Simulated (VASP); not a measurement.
# LuC2 (P6/mmm) in VASP: a series of runs

The runs below take LuC2 through single point, relaxation of cell and atoms, with LDA.

All numbers are computed with VASP 6.6.1; they aren't measurements. Logs are shortened: lines on timing, memory, paths and dates and some standing lists are left out, and cuts for length are marked.

## 1. The cell of the first run

It takes space group P6/mmm (No. 191, hexagonal). The conventional cell has a = 2.820 Å, b = 2.820 Å, c = 3.805 Å, α = 90.00°, β = 90.00°, γ = 120.00°. Lu (site symmetry 6/mmm) has 12 C at 2.50 Å and 6 Lu at 2.82 Å within 3.3 Å. C (site symmetry -6m2) has 3 C at 1.63 Å within 2.2 Å.

## 2. Single point, LDA

Contents of INCAR:

```
SYSTEM = LuC2
PREC = Accurate ; ENCUT = 520
EDIFF = 1E-7 ; ISMEAR = -1
SIGMA = 0.05 ; LREAL = .FALSE.
LASPH = .TRUE. ; NELM = 60
ALGO = Normal ; ISIF = 2
LWAVE = .FALSE. ; LCHARG = .FALSE.
GGA = CA ; NBANDS = 24
```

Contents of KPOINTS:

```
regular mesh
0
G
  8 8 6
  0 0 0
```

Contents of POSCAR:

```
LuC2
1.0
    2.8203562321      0.0000000000      0.0000000000
   -1.4101781161      2.4425001447      0.0000000000
    0.0000000000      0.0000000000      3.8046323927
Lu C
1 2
Direct
    0.0000000000      0.0000000000      0.0000000000
    0.3333333333      0.6666666667      0.5000000000
    0.6666666667      0.3333333333      0.5000000000
```

Potentials or basis: VASP PAW PBE potentials, release 64 (Lu, C).

The run is started by

```sh
$ cat potpaw_PBE.64/Lu/POTCAR potpaw_PBE.64/C/POTCAR > POTCAR
$ mpirun -np 1 vasp_std > vasp.out
```

OUTCAR:

```text
SYSTEM = LuC2
   PREC = Accurate
   ENCUT = 520
   EDIFF = 1E-7
   ISMEAR = -1
   LREAL = .FALSE.
   LASPH = .TRUE.
   NELM = 60
   ISIF = 2
   GGA = CA

 ion  position               nearest neighbor table
   1  0.000  0.000  0.000-   2 2.50   3 2.50   2 2.50   3 2.50   3 2.50   3 2.50   2 2.50   2 2.50
                             3 2.50   3 2.50   2 2.50   2 2.50
   2  0.333  0.667  0.500-   3 1.63   3 1.63   3 1.63   1 2.50   1 2.50   1 2.50   1 2.50   1 2.50
                             1 2.50
   3  0.667  0.333  0.500-   2 1.63   2 1.63   2 1.63   1 2.50   1 2.50   1 2.50   1 2.50   1 2.50
                             1 2.50

  LATTYP: Found a hexagonal cell.
 ALAT       =     2.8203562321
 C/A-ratio  =     1.3489900139

  Lattice vectors:

 A1 = (   2.8203562321,   0.0000000000,   0.0000000000)
 A2 = (  -1.4101781161,   2.4425001447,   0.0000000000)
 A3 = (   0.0000000000,   0.0000000000,   3.8046323927)

Analysis of symmetry for initial positions (statically):
=====================================================================
 Subroutine PRICEL returns:
 Original cell was already a primitive cell.

 Routine SETGRP: Setting up the symmetry group for a
 hexagonal supercell.

 Subroutine GETGRP returns: Found 24 space group operations
 (whereof 24 operations were pure point group operations)
 out of a pool of 24 trial point group operations.

The static configuration has the point symmetry D_6h.

Analysis of symmetry for dynamics (positions and initial velocities):
=====================================================================
 Subroutine PRICEL returns:
 Original cell was already a primitive cell.

 Routine SETGRP: Setting up the symmetry group for a
 hexagonal supercell.

 Subroutine GETGRP returns: Found 24 space group operations
 (whereof 24 operations were pure point group operations)
 out of a pool of 24 trial point group operations.

The dynamic configuration has the point symmetry D_6h.

 Subroutine INISYM returns: Found 24 space group operations
 (whereof 24 operations are pure point group operations),
 and found     1 'primitive' translations

----------------------------------------------------------------------------------------

                                     Primitive cell

  volume of cell :      26.2090

  direct lattice vectors                    reciprocal lattice vectors
     2.820356232  0.000000000  0.000000000     0.354565139  0.204708279  0.000000000
    -1.410178116  2.442500145  0.000000000     0.000000000  0.409416557  0.000000000
     0.000000000  0.000000000  3.804632393     0.000000000  0.000000000  0.262837483

  length of vectors
     2.820356232  2.820356232  3.804632393     0.409416557  0.409416557  0.262837483

  position of ions in fractional coordinates (direct lattice)
     0.000000000  0.000000000  0.000000000
     0.333333333  0.666666667  0.500000000
     0.666666667  0.333333333  0.500000000

  ion indices of the primitive-cell ions
   primitive index   ion index
                 1           1
                 2           2
                 3           3

----------------------------------------------------------------------------------------

 KPOINTS: regular mesh

Automatic generation of k-mesh.
 Grid dimensions read from file:
 generate k-points for:    8    8    6

 Generating k-lattice:

  Cartesian coordinates                     Fractional coordinates (reciprocal lattice)
     0.044320642  0.025588535  0.000000000     0.125000000 -0.000000000  0.000000000
     0.000000000  0.051177070  0.000000000     0.000000000  0.125000000  0.000000000
     0.000000000  0.000000000  0.043806247     0.000000000  0.000000000  0.166666667

  Length of vectors
     0.051177070  0.051177070  0.043806247

  Shift w.r.t. Gamma in fractional coordinates (k-lattice)
     0.000000000  0.000000000  0.000000000

 Subroutine IBZKPT returns following result:
 ===========================================

 Found     40 irreducible k-points:

 Following reciprocal coordinates:
            Coordinates               Weight
  0.000000  0.000000  0.000000      1.000000
  0.125000  0.000000  0.000000      6.000000
  0.250000  0.000000  0.000000      6.000000
  0.375000 -0.000000  0.000000      6.000000
  0.500000  0.000000  0.000000      3.000000
  0.125000  0.125000  0.000000      6.000000
[... 16 lines left out ...]
  0.250000  0.000000  0.333333     12.000000
  0.375000 -0.000000  0.333333     12.000000
 [... further k-points ...]
   k-points           NKPTS =     40   k-points in BZ     NKDIM =     40   number of bands    NBANDS=     24
   number of dos      NEDOS =    301   number of ions     NIONS =      3
   total plane-waves  NPLWV =  16128
   dimension x,y,z NGX =    24 NGY =   24 NGZ =   28
   dimension x,y,z NGXF=    48 NGYF=   48 NGZF=   56
   ions per type =               1   2
   NGX,Y,Z   is equivalent  to a cutoff of  14.15, 14.15, 12.23 a.u.
   NGXF,Y,Z  is equivalent  to a cutoff of  28.29, 28.29, 24.47 a.u.
 SYSTEM =  LuC2
   PREC   = accura    normal or accurate (medium, high low for compatibility)
   ISTART =      0    job   : 0-new  1-cont  2-samecut
   ICHARG =      2    charge: 1-file 2-atom 10-const
   ISPIN  =      1    spin polarized calculation?
   LNONCOLLINEAR =      F non collinear calculations
   LSORBIT =      F    spin-orbit coupling
   LASPH  =      T    aspherical Exc in radial PAW
   ENCUT  =  520.0 eV  38.22 Ry    6.18 a.u.   5.24  5.24  7.07*2*pi/ulx,y,z
   NELM   =     60;   NELMIN=  2; NELMDL= -5     # of ELM steps
   EDIFF  = 0.1E-06   stopping-criterion for ELM
   LREAL  =      F    real-space projection
   EDIFFG = 0.1E-05   stopping-criterion for IOM
   NSW    =      0    number of steps for IOM
   IBRION =     -1    ionic relax: 0-MD 1-quasi-New 2-CG
   NFREE  =      0    steps in history (QN), initial steepest desc. (CG)
   ISIF   =      2    stress and relaxation
   ISYM   =      2    0-nonsym 1-usesym 2-fastsym
   POTIM  = 0.5000    time-step for ionic-motion
   TEBEG  =    0.0;   TEEND  =   0.0 temperature during run
   PSTRESS=    0.0 pullay stress
   NELECT =      33.0000    total number of electrons
   NUPDOWN=      -1.0000    fix difference up-down
   EMIN   =  10.00;   EMAX   =-10.00  energy-range for DOS
   EFERMI =   0.00;   METHOD = LEGACY
   ISMEAR =    -1;   SIGMA  =   0.05  broadening in eV -4-tet -1-fermi 0-gaus
   EFERMI_NEDOS =   21; number of points for ismear=-14 and -15
   IALGO  =     38    algorithm
   IMIX   =      4    mixing-type and parameters
     AMIX     =   0.40;   BMIX     =  1.00
     AMIX_MAG =   1.60;   BMIX_MAG =  1.00
  volume/ion in A,a.u.               =       8.74        58.96
  Fermi-wavevector in a.u.,A,eV,Ry     =   1.767783  3.340626 42.518998  3.125058
  Thomas-Fermi vector in A             =   2.835100
   LORBIT       =      0    0 simple, 1 ext, 2 COOP (PROOUT), +10 PAW based schemes
   GGA     = CA    functional components
   LHFCALC =     F    Hartree Fock is set to
   AEXX    =    0.0000 exact exchange contribution
   IVDW    =     0    specifies the selected vdW correction
   LEPSILON=     F    determine dielectric tensor
   LRPA    =     F    only Hartree local field effects (RPA)
 non-spin polarized calculation
  energy-cutoff  :      520.00
  volume of cell :       26.21
 maximum number of plane-waves:       715
 NGX is ok and might be reduce to    24
   NGX = 11   NGY = 11   NGZ = 15

 number of electron      33.0000003 magnetization

 Free energy of the ion-electron system (eV)
  ---------------------------------------------------
  ext. energy  EPLUGINS =         0.00000000
  ---------------------------------------------------
  free energy    TOTEN  =       -23.79492180 eV

  energy without entropy =      -23.78448366  energy(sigma->0) =      -23.78970273

 E-fermi :   9.0784     XC(G=0): -14.4400

 val. band max:        9.0709497877   @ k =   0.1250   0.1250   0.5000
 cond. band min:       9.1124656496   @ k =   0.2500   0.0000   0.1667
 fundamental gap:      0.0415158619
 Fermi energy:         9.0784325003

 k-point     1 :       0.0000    0.0000    0.0000
  band No.  band energies     occupation
      1     -47.3803      2.00000
      2     -18.8135      2.00000
      3     -17.1888      2.00000
      4     -17.1888      2.00000
      5     -11.3437      2.00000
      6       1.4238      2.00000
[... 16 lines left out ...]
     23      14.8958      0.00000
     24      14.8958      0.00000

 k-point     2 :       0.1250    0.0000    0.0000
  band No.  band energies     occupation
      1     -47.3412      2.00000
      2     -18.7325      2.00000
      3     -17.6334      2.00000
      4     -17.2758      2.00000
      5     -10.9526      2.00000
      6       1.1187      2.00000
[... 16 lines left out ...]
     23      14.4344      0.00000
     24      14.8650      0.00000

 k-point     3 :       0.2500    0.0000    0.0000
  band No.  band energies     occupation
      1     -47.2457      2.00000
      2     -18.5773      2.00000
      3     -18.5313      2.00000
      4     -17.4799      2.00000
      5      -9.9223      2.00000
      6      -1.4029      2.00000
[... 16 lines left out ...]
     23      15.6087      0.00000
     24      15.8485      0.00000

 k-point     4 :       0.3750   -0.0000    0.0000
  band No.  band energies     occupation
      1     -47.1486      2.00000
      2     -19.4003      2.00000
      3     -18.3215      2.00000
      4     -17.6765      2.00000
      5      -8.4066      2.00000
      6      -4.0031      2.00000
[... 16 lines left out ...]
     23      16.9944      0.00000
     24      18.7282      0.00000

 k-point     5 :       0.5000    0.0000    0.0000
  band No.  band energies     occupation
      1     -47.1078      2.00000
      2     -19.7160      2.00000
      3     -18.2319      2.00000
      4     -17.7558      2.00000
      5      -6.7708      2.00000
      6      -6.0252      2.00000
[... 451 lines left out ...]
 k-point    22 :       0.1250    0.0000    0.3333
  band No.  band energies     occupation
      1     -47.3372      2.00000
      2     -19.1461      2.00000
      3     -17.6001      2.00000
      4     -17.2636      2.00000
      5      -9.7400      2.00000
      6      -0.6659      2.00000
[... 16 lines left out ...]
     23      16.0396      0.00000
     24      17.7616      0.00000

 k-point    23 :       0.2500    0.0000    0.3333
  band No.  band energies     occupation
      1     -47.2420      2.00000
      2     -18.8727      2.00000
      3     -18.5126      2.00000
      4     -17.4633      2.00000
      5      -9.1514      2.00000
      6      -1.5167      2.00000
[... 16 lines left out ...]
     23      15.2372      0.00000
     24      17.3617      0.00000

 k-point    24 :       0.3750   -0.0000    0.3333
  band No.  band energies     occupation
      1     -47.1451      2.00000
      2     -19.3362      2.00000
      3     -18.5667      2.00000
      4     -17.6558      2.00000
      5      -8.2591      2.00000
      6      -3.8879      2.00000
[... 16 lines left out ...]
     23      17.6698      0.00000
     24      18.1433      0.00000

 [... further k-points ...]
[... 5 lines left out ...]
  --------------------------------------------------------------------------------------
  -------------------------------------------------------------------------------------
  Total        1.4530498      1.4530498      0.9410350     -0.0000000     -0.0000000      0.0000000
  in kB       88.8259388     88.8259388     57.5261229     -0.0000000     -0.0000000      0.0000000
  external PRESSURE =      78.3926668 kB  Pullay stress =       0.0000000 kB

 VOLUME and BASIS-vectors are now :
 -----------------------------------------------------------------------------
  energy-cutoff  :      520.00
  volume of cell :       26.21
      direct lattice vectors                 reciprocal lattice vectors
     2.820356232  0.000000000  0.000000000     0.354565139  0.204708279  0.000000000
    -1.410178116  2.442500145  0.000000000     0.000000000  0.409416557  0.000000000
     0.000000000  0.000000000  3.804632393     0.000000000  0.000000000  0.262837483

 POSITION                                       TOTAL-FORCE (eV/Angst)
 -----------------------------------------------------------------------------------
      0.00000      0.00000      0.00000        -0.000000      0.000000      0.000000
     -0.00000      1.62833      1.90232         0.000000     -0.000000      0.000000
      1.41018      0.81417      1.90232        -0.000000      0.000000      0.000000
 -----------------------------------------------------------------------------------
    total drift:                               -0.000000      0.000000     -0.000000

  FREE ENERGIE OF THE ION-ELECTRON SYSTEM (eV)
  ---------------------------------------------------
  free  energy   TOTEN  =       -23.7949217997 eV

  energy  without entropy=      -23.7844836581  energy(sigma->0) =      -23.78970273
```

Wall time 12 s (1 thread of Intel Xeon 6975P-C (Granite Rapids), shared host); peak memory 0.16 GiB.

What came out:

```
Free energy            : -23.7949 eV
Pressure               : 7.8 GPa
Band gap on the k mesh : zero (an odd number of electrons rules out a gap without spin polarisation)
```

Caveat: the pressure is far from zero, so the cell isn’t at rest at this level; the potentials were made for another functional, which shifts forces and pressure; spin-orbit coupling is left out, which moves the levels of the heavy elements.

[end of part 1 of 2]
